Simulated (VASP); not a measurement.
Level of theory: PBE GGA, VASP's PBE PAW potentials (set 64) (plane waves; VASP 6.6.1).

VASP input:

**KPOINTS**
```
Automatic mesh
0
Gamma
6 6 6
0 0 0
```

INCAR:
```
! general
SYSTEM  = ZnSiP2
PREC    = Accurate
ENCUT   = 500
LREAL   = .FALSE.
LASPH   = .TRUE.

! electronic loop
EDIFF   = 1E-6
NELM    = 100
ALGO    = Normal
LMAXMIX = 4

! smearing
ISMEAR  = 0
SIGMA   = 0.05

! functional
GGA     = PE

! ions
IBRION  = 2
NSW     = 40
ISIF    = 3
EDIFFG  = -0.02
PSTRESS = 50

! output
LWAVE   = .FALSE.
LCHARG  = .FALSE.
```

**POSCAR**
```
ZnSiP2
1
   -2.6639243284     2.6639243284     5.1777562708
    2.6639243284    -2.6639243284     5.1777562708
    2.6639243284     2.6639243284    -5.1777562708
Zn Si P
2 2 4
Direct
  1.0000000000   0.0000000000   1.0000000000
  0.7500000000   0.2500000000   0.5000000000
  0.5000000000   0.5000000000   1.0000000000
  0.2500000000   0.7500000000   0.5000000000
  0.8750000000   0.8588821094   0.4838821094
  0.1411178906   0.6250000000   0.0161178906
  0.3750000000   0.3911178906   0.5161178906
  0.6088821094   0.1250000000   0.9838821094
```

POTCAR, in this order: Zn Si P (PBE.64 set). Program: vasp_std.

Output of the run:

OSZICAR:
```
       N       E                     dE             d eps       ncg     rms          rms(c)
DAV:   1     0.321925730062E+03    0.32193E+03   -0.22738E+04  1860   0.168E+03
DAV:   2    -0.349373930448E+01   -0.32542E+03   -0.31724E+03  1931   0.361E+02
DAV:   3    -0.374304787363E+02   -0.33937E+02   -0.33136E+02  2221   0.115E+02
DAV:   4    -0.384824961454E+02   -0.10520E+01   -0.10482E+01  2239   0.205E+01
DAV:   5    -0.385056687128E+02   -0.23173E-01   -0.23160E-01  2323   0.311E+00    0.125E+01
DAV:   6    -0.371479888281E+02    0.13577E+01   -0.41964E+00  2572   0.575E+01    0.859E+00
DAV:   7    -0.371057289323E+02    0.42260E-01   -0.33091E+00  2063   0.116E+01    0.397E+00
DAV:   8    -0.370951948026E+02    0.10534E-01   -0.77452E-02  2723   0.241E+00    0.162E+00
DAV:   9    -0.370914415906E+02    0.37532E-02   -0.36483E-02  2409   0.276E+00    0.201E-01
DAV:  10    -0.370910227381E+02    0.41885E-03   -0.44286E-03  2889   0.109E+00    0.157E-01
DAV:  11    -0.370912744147E+02   -0.25168E-03   -0.10092E-03  2231   0.182E-01    0.580E-02
DAV:  12    -0.370913113874E+02   -0.36973E-04   -0.60739E-05  2289   0.513E-02    0.281E-02
DAV:  13    -0.370913264679E+02   -0.15080E-04   -0.84199E-05  2893   0.839E-02    0.140E-02
DAV:  14    -0.370913238821E+02    0.25858E-05   -0.22664E-05  2525   0.635E-02    0.998E-03
DAV:  15    -0.370913241795E+02   -0.29743E-06   -0.38512E-06  2144   0.114E-02
   1 F= -.32504577E+02 E0= -.32504577E+02  d E =-.325046E+02
```

### OUTCAR
```
------------------------ aborting loop because EDIFF is reached ----------------------------------------
  FORCE on cell =-STRESS in cart. coord.  units (eV):
  Direction    XX          YY          ZZ          XY          YZ          ZX
  --------------------------------------------------------------------------------------
  Total        4.4495070      4.4495070      4.5082157      0.0000000      0.0000000      0.0000000
  in kB       48.5039507     48.5039507     49.1439329      0.0000000      0.0000000      0.0000000
  external PRESSURE =      -1.2827219 kB  Pullay stress =      50.0000000 kB
  volume of cell :      146.98
      direct lattice vectors                 reciprocal lattice vectors
    -2.663924328  2.663924328  5.177756271     0.000000000  0.187693019  0.096566925
     2.663924328 -2.663924328  5.177756271     0.187693019  0.000000000  0.096566925
     2.663924328  2.663924328 -5.177756271     0.187693019  0.187693019  0.000000000
 POSITION                                       TOTAL-FORCE (eV/Angst)
 -----------------------------------------------------------------------------------
      0.00000      0.00000      0.00000         0.000000      0.000000      0.000000
      0.00000      2.66392      2.58888        -0.000000      0.000000     -0.000000
      0.00000      0.00000      5.17776         0.000000     -0.000000      0.000000
      2.66392      0.00000      2.58888         0.000000      0.000000      0.000000
      1.24609      1.33196      6.47220        -0.002965      0.000000      0.000000
      1.33196     -1.24609      3.88332         0.000000      0.002965      0.000000
      1.41784      1.33196      1.29444         0.002965      0.000000      0.000000
      1.33196      3.91001     -1.29444         0.000000     -0.002965      0.000000
 -----------------------------------------------------------------------------------
    total drift:                                0.000005      0.000005     -0.000004
  FREE ENERGIE OF THE ION-ELECTRON SYSTEM (eV)
  ---------------------------------------------------
  free  energy   TOTEN  =       -37.0913241795 eV

  energy  without entropy=      -37.0913241795  energy(sigma->0) =      -37.09132418
  enthalpy is  TOTEN    =       -32.5045771884 eV   P V=        4.5867469911

 reached required accuracy - stopping structural energy minimisation
```
(Selected blocks of OUTCAR.)

The compound is ZnSiP2 in the chalcopyrite structure. It was relaxed first under an external pressure of 5 GPa.
